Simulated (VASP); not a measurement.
# A VASP study of LiH (r2SCAN + rVV10): structure first, properties next, part 2 of 5

What structure does LiH take at this level, and what are its properties? The start is a cell from a database of measured crystal structures.

VASP 6.6.1; r2SCAN with rVV10; plane waves and PAW (Li_sv, H).

So far, gap on the k-mesh (eV): step 2 (relaxing cell and atoms (r2SCAN + rVV10)) 3.84.

The database entry behind the starting cell differs from later determinations by our own check (the deuteride, about 0.2 % short), so it need not match the best structure at ambient conditions.

## (3) Second relaxation

The basis stayed that of the start cell while the cell moved. A rerun from the cell reached resets it; the error of the finite cutoff stays. The mesh changes with the cell too.

File INCAR:

```
SYSTEM = LiH
PREC = Accurate
ENCUT = 650
EDIFF = 1E-06
NELM = 100
ISMEAR = 0
SIGMA = 0.05
LREAL = .FALSE.
ALGO = Normal
METAGGA = R2SCAN
LUSE_VDW = .TRUE.
IVDW_NL = 2
BPARAM = 11.95
CPARAM = 0.0093
LASPH = .TRUE.
NBANDS = 8
LORBIT = 11
LWAVE = .FALSE.
LCHARG = .FALSE.
KPAR = 2
IBRION = 2
NSW = 60
ISIF = 3
EDIFFG = -0.01
```

File POSCAR:

```
LiH
1.0
    0.0000000000      1.9903819246      1.9903819246
    1.9903819246      0.0000000000      1.9903819246
    1.9903819246      1.9903819246      0.0000000000
Li H
1 1
Direct
    0.0000000000      0.0000000000      0.0000000000
    0.5000000000      0.5000000000      0.5000000000
```

File KPOINTS:

```
Automatic mesh
0
Gamma
10 10 10
0 0 0
```

The projector-augmented-wave data sets are Li_sv and H (PBE family, release 64).

Command:

```
$ mpirun -np 2 vasp_std
```

Log:

```text
[banner, memory and clock lines left out]
running    2 mpi-ranks, on    1 nodes
 distrk:  each k-point on    1 cores,    2 groups
 distr:  one band on    1 cores,    1 groups

 POSCAR found type information on POSCAR LiH
 POSCAR found :  2 types and       2 ions
 [... a notice as in an earlier step ...]

 [... a notice as in an earlier step ...]

 LDA part: xc-table for (None), standard interpolation
 POSCAR, INCAR and KPOINTS ok, starting setup
 FFT: planning ... GRIDC
 FFT: planning ... GRID_SOFT
 FFT: planning ... GRID
 WAVECAR not read
 entering main loop
       N       E                     dE             d eps       ncg     rms          rms(c)
Total rVV10 correction in eV:      0.0925842     4.0000000
Total rVV10 correction in eV:      0.0925842     4.0000000
DAV:   1    -0.272853998100E+01   -0.27285E+01   -0.17511E+03   768   0.544E+02
DAV:   2    -0.724128043978E+01   -0.45127E+01   -0.44753E+01  1032   0.548E+01
DAV:   3    -0.730905009519E+01   -0.67770E-01   -0.67770E-01   952   0.623E+00
DAV:   4    -0.730988198649E+01   -0.83189E-03   -0.83189E-03  1144   0.433E-01
DAV:   5    -0.730989242146E+01   -0.10435E-04   -0.10435E-04  1032   0.229E-02    0.273E+00
Total rVV10 correction in eV:      0.0975062     3.9999997
Total rVV10 correction in eV:      0.0975062     3.9999997
DAV:   6    -0.677633208836E+01    0.53356E+00   -0.17157E-01  1048   0.314E+00    0.161E+00
Total rVV10 correction in eV:      0.1065706     3.9999997
Total rVV10 correction in eV:      0.1065706     3.9999997
DAV:   7    -0.671281653231E+01    0.63516E-01   -0.20175E-01   768   0.231E+00    0.279E-01
Total rVV10 correction in eV:      0.1054656     3.9999997
Total rVV10 correction in eV:      0.1054656     3.9999997
DAV:   8    -0.671321619387E+01   -0.39966E-03   -0.62676E-03   880   0.627E-01    0.115E-01
Total rVV10 correction in eV:      0.1062243     3.9999997
Total rVV10 correction in eV:      0.1062243     3.9999997
DAV:   9    -0.671361082938E+01   -0.39464E-03   -0.10940E-03   968   0.275E-01    0.237E-02
Total rVV10 correction in eV:      0.1060679     3.9999997
Total rVV10 correction in eV:      0.1060679     3.9999997
DAV:  10    -0.671359588688E+01    0.14942E-04   -0.56443E-05   936   0.625E-02    0.403E-03
Total rVV10 correction in eV:      0.1060818     3.9999997
Total rVV10 correction in eV:      0.1060818     3.9999997
DAV:  11    -0.671359260882E+01    0.32781E-05   -0.17852E-06  1016   0.144E-02    0.904E-04
Total rVV10 correction in eV:      0.1060795     3.9999997
Total rVV10 correction in eV:      0.1060795     3.9999997
DAV:  12    -0.671359129670E+01    0.13121E-05   -0.10708E-07   688   0.282E-03    0.347E-04
Total rVV10 correction in eV:      0.1060793     3.9999997
Total rVV10 correction in eV:      0.1060793     3.9999997
DAV:  13    -0.671359140987E+01   -0.11317E-06   -0.80348E-09   520   0.822E-04
Total rVV10 correction in eV:      0.1060792     3.9999997
Total rVV10 correction in eV:      0.1060792     3.9999997
   1 F= -.67135914E+01 E0= -.67135914E+01  d E =-.671359E+01
 curvature:   0.00 expect dE= 0.000E+00 dE for cont linesearch  0.000E+00
 trial: gam= 0.00000 g(F)=  0.563E-62 g(S)=  0.592E-05 ort = 0.000E+00 (trialstep = 0.100E+01)
 search vector abs. value=  0.592E-05
 reached required accuracy - stopping structural energy minimisation
```

Wall time 36 s (2 MPI ranks of AMD EPYC 7R43, shared host); peak memory 0.34 GiB.

Parts of OUTCAR (step 3):

```text
  LATTYP: Found a face centered cubic cell.
 ALAT       =     3.9807638492

The static configuration has the point symmetry O_h .

 Found     47 irreducible k-points:

   k-points           NKPTS =     47   k-points in BZ     NKDIM =     47   number of bands    NBANDS=      8

   ENCUT  =  650.0 eV  47.77 Ry    6.91 a.u.   5.85  5.85  5.85*2*pi/ulx,y,z

   NELECT =       4.0000    total number of electrons

 E-fermi :   0.3698

 k-point     1 :       0.0000    0.0000    0.0000
  band No.  band energies     occupation
      1     -45.7570      2.00000
      2      -5.6280      2.00000
      3      17.8111      0.00000
      4      19.5092      0.00000
      5      19.5092      0.00000
      6      19.5097      0.00000
      7      23.9562      0.00000
    ...

 k-point     2 :       0.1000    0.0000    0.0000
  band No.  band energies     occupation
      1     -45.7521      2.00000
      2      -5.4457      2.00000
      3      15.9781      0.00000
      4      18.5075      0.00000
      5      19.0489      0.00000
      6      19.0493      0.00000
      7      23.7274      0.00000
    ...

  Total        0.0090461      0.0090461      0.0090461     -0.0000000      0.0000000      0.0000000
  in kB        0.9190368      0.9190368      0.9190368     -0.0000000      0.0000000      0.0000000
  external PRESSURE =       0.9190368 kB  Pullay stress =       0.0000000 kB

 POSITION                                       TOTAL-FORCE (eV/Angst)
 -----------------------------------------------------------------------------------
      0.00000      0.00000      0.00000         0.000000     -0.000000      0.000000
      1.99038      1.99038      1.99038        -0.000000      0.000000     -0.000000
 -----------------------------------------------------------------------------------
    total drift:                                0.000000     -0.000000     -0.000000

  FREE ENERGIE OF THE ION-ELECTRON SYSTEM (eV)
  ---------------------------------------------------
  free  energy   TOTEN  =        -6.7135914099 eV

  energy  without entropy=       -6.7135914099  energy(sigma->0) =       -6.71359141

 total charge
# of ion       s       p       d       tot
------------------------------------------
    1        2.018   0.020   0.000   2.037
    2        0.557   0.002   0.000   0.559
--------------------------------------------------
tot          2.575   0.021   0.000   2.596

[... 5 parts as in an earlier step ...]

[... 6 further parts left out ...]
```

Little changed from the start: no atom moved by 0.005 Å and no cell edge by 0.1 %.

This step gave:

```yaml
irreducible_k_points: 47
free_energy_toten: -6.714 eV
fermi_energy: 0.3698 eV
pressure: 0.09190 GPa
valence_top_at_k: 0.5, 0.5, 0
conduction_bottom_at_k: 0.5, 0.5, 0
least_direct_gap_at_k: 0.5, 0.5, 0
scf_cycles_over_all_ionic_steps: 13
gap_on_the_k_mesh: 3.529 eV
least_direct_gap_on_the_k_mesh: 3.529 eV
```

It ends with forces that vanish by symmetry and a pressure of 0.09 GPa. The volume moved by under 0.01 %: the run met its threshold at the first step.

## (4) Density, ELF and potential (r2SCAN + rVV10)

The relaxed cell gets a fresh self-consistent run, on a basis set for its own volume, to fix the density and to check the remaining stress.

Edit INCAR of step 3 so:

```diff
@@ -18,7 +18,5 @@
 LWAVE = .FALSE.
-LCHARG = .FALSE.
-KPAR = 2
-IBRION = 2
-NSW = 60
-ISIF = 3
-EDIFFG = -0.01
+LCHARG = .TRUE.
+ISIF = 2
+LELF = .TRUE.
+LVHAR = .TRUE.
```

POSCAR is that of step 3.

KPOINTS is that of step 3.

Command:

```
$ mpirun -np 2 vasp_std
```

Log:

```text
[banner, memory and clock lines left out]
running    2 mpi-ranks, on    1 nodes
 distrk:  each k-point on    2 cores,    1 groups
 distr:  one band on    1 cores,    2 groups

 POSCAR found type information on POSCAR LiH
 POSCAR found :  2 types and       2 ions
 [... a notice as in an earlier step ...]

 [... a notice as in an earlier step ...]

 LDA part: xc-table for (None), standard interpolation
 POSCAR, INCAR and KPOINTS ok, starting setup
 FFT: planning ... GRIDC
 FFT: planning ... GRID_SOFT
 FFT: planning ... GRID
 WAVECAR not read
 entering main loop
       N       E                     dE             d eps       ncg     rms          rms(c)
Total rVV10 correction in eV:      0.0925842     4.0000000
[... 2 cycles as in an earlier step ...]
DAV:   3    -0.730905009520E+01   -0.67770E-01   -0.67770E-01   952   0.623E+00
[... 2 cycles as in an earlier step ...]
Total rVV10 correction in eV:      0.0975062     3.9999997
[... 1 cycle as in an earlier step ...]
Total rVV10 correction in eV:      0.1065706     3.9999997
[... 1 cycle as in an earlier step ...]
Total rVV10 correction in eV:      0.1054656     3.9999997
[... 1 cycle as in an earlier step ...]
Total rVV10 correction in eV:      0.1062243     3.9999997
[... 1 cycle as in an earlier step ...]
Total rVV10 correction in eV:      0.1060679     3.9999997
[... 1 cycle as in an earlier step ...]
Total rVV10 correction in eV:      0.1060818     3.9999997
[... 1 cycle as in an earlier step ...]
Total rVV10 correction in eV:      0.1060795     3.9999997
[... 1 cycle as in an earlier step ...]
Total rVV10 correction in eV:      0.1060793     3.9999997
DAV:  13    -0.671359140987E+01   -0.11317E-06   -0.80356E-09   520   0.822E-04
Total rVV10 correction in eV:      0.1060792     3.9999997
   1 F= -.67135914E+01 E0= -.67135914E+01  d E =-.167326E-39
```

Run time: 29 s. Hardware: 2 MPI ranks; peak memory 0.27 GiB; 56 s of CPU time.

OUTCAR, selected parts (step 4):

```text
The static configuration has the point symmetry O_h .

 Found     47 irreducible k-points:

   NELECT =       4.0000    total number of electrons

 E-fermi :   0.3698

  Total        0.0090461      0.0090461      0.0090461      0.0000000      0.0000000     -0.0000000
  in kB        0.9190368      0.9190368      0.9190368      0.0000000      0.0000000     -0.0000000
  external PRESSURE =       0.9190368 kB  Pullay stress =       0.0000000 kB

 POSITION                                       TOTAL-FORCE (eV/Angst)
 -----------------------------------------------------------------------------------
      0.00000      0.00000      0.00000         0.000000      0.000000     -0.000000
      1.99038      1.99038      1.99038        -0.000000     -0.000000      0.000000
 -----------------------------------------------------------------------------------
    total drift:                                0.000000     -0.000000     -0.000000

[... 18 parts as in an earlier step ...]
```

Numbers from this step:

- SCF cycles: 13

Valence electrons inside each PAW sphere by angular momentum. Sphere charges, by row:

| atom | s (e) | p (e) | d (e) | tot (e) |
| --- | --- | --- | --- | --- |
| Li1 | 2.018 | 0.02 | 0 | 2.037 |
| H2 | 0.557 | 0.002 | 0 | 0.559 |

Valence density in the ac plane of the conventional cell at fractional y = 0.000, with atoms of Li and H within 0.2 Å of it. It is the smooth field of the valence electrons, not physical close to the nuclei.

Ten steps, logarithmic in the rise over the least value, from '0' (0.07 × 1e0 e/Å³) to '9' (8.76 × 1e0 e/Å³), each cell a mean:
```
97201355421048
53001233320014
10000112110000
11000000000001
32100023100122
43210378510134
64311599830235
54210489720135
33200145300123
21100001000011
00000011100000
31001223210002
85101344321037
98302356431159
```
Columns run along a (4.0 Å), rows up along c (4.0 Å), edges of the conventional cell, whose origin can differ from the input's. Atoms in or near the plane, at fractional coordinates: Li at (0.00, 0.00), Li at (0.50, 0.50), H at (0.50, 0.00), H at (0.00, 0.50).

ELF in the ac plane of the conventional cell at fractional y = 0.000, with atoms of Li and H within 0.2 Å of it. It is the smooth field of the valence electrons, not physical close to the nuclei.

Ten even steps from '0' (0.03) to '9' (1.00), each cell a mean:
```
96028999996028
31017999994002
00014788862000
65411122110246
99840001001699
99950167401899
99960399712899
99960289602899
99940023101799
88620000001478
21102466541112
10016999984000
74018999995016
97128999996039
```
Columns run along a (4.0 Å), rows up along c (4.0 Å), edges of the conventional cell, whose origin can differ from the input's. Atoms in or near the plane, at fractional coordinates: Li at (0.00, 0.00), Li at (0.50, 0.50), H at (0.50, 0.00), H at (0.00, 0.50).

Electrostatic potential energy in the ac plane of the conventional cell at fractional y = 0.000, with atoms of Li and H within 0.2 Å of it. With pseudopotentials it is smooth inside the atoms' cores, unlike the true potential.

Values in eV, 14 rows by 14 columns, each cell a mean:
```
-42 -26  -6   0   2   0 -10 -15  -6   1   2  -2 -12 -36
-16  -8  -2   1   3   2   0  -2   1   3   2   0  -4 -12
 -2  -1   0   2   3   3   2   2   2   3   3   1   0  -2
  1   2   2   3   2   1   0  -1   0   2   2   3   2   2
  1   2   3   2   0  -2  -6  -8  -4  -1   2   3   3   1
 -9  -3   2   2  -1  -8 -26 -33 -18  -4   0   2   1  -6
-22  -9   1   1  -2 -16 -42 -47 -33  -8  -1   2  -2 -15
-15  -6   1   2  -2 -12 -36 -42 -26  -6   0   2   0 -10
 -2   1   3   2   0  -4 -12 -16  -8  -2   1   3   2   0
  2   2   3   3   1   0  -2  -2  -1   0   2   3   3   2
 -1   0   2   2   3   2   2   1   2   2   3   2   1   0
 -8  -4  -1   2   3   3   1   1   2   3   2   0  -2  -6
-33 -18  -4   0   2   1  -6  -9  -3   2   2  -1  -8 -26
-47 -33  -8  -1   2  -2 -15 -22  -9   1   1  -2 -16 -42
```
Columns run along a (4.0 Å; values clipped at the 3rd and 97th percentile), rows up along c (4.0 Å), edges of the conventional cell, whose origin can differ from the input's. Atoms in or near the plane, at fractional coordinates: Li at (0.00, 0.00), Li at (0.50, 0.50), H at (0.50, 0.00), H at (0.00, 0.50).

In this run the pressure is 0.09 GPa, small enough to go on.

[end of part 2 of 5]

[Lines on the potential files, build, host, timing and source positions are cut from VASP's logs without a mark.]

[Logs are printed without paths, hosts, clocks, repeated set-up lines and the standing remarks that a program may print on its own settings, such as how far it seeks lower states.]

[Hosts, paths, dates, database ids (printed as entryN), source tags and the programs' standing remarks are cut or masked in the printed files.]

[A measured line is paired with the nearest computed mode of its activity, which favours agreement.]

[In band tables of VASP the shares of atoms and orbitals are scaled to a sum of 1 inside the atoms' spheres.]
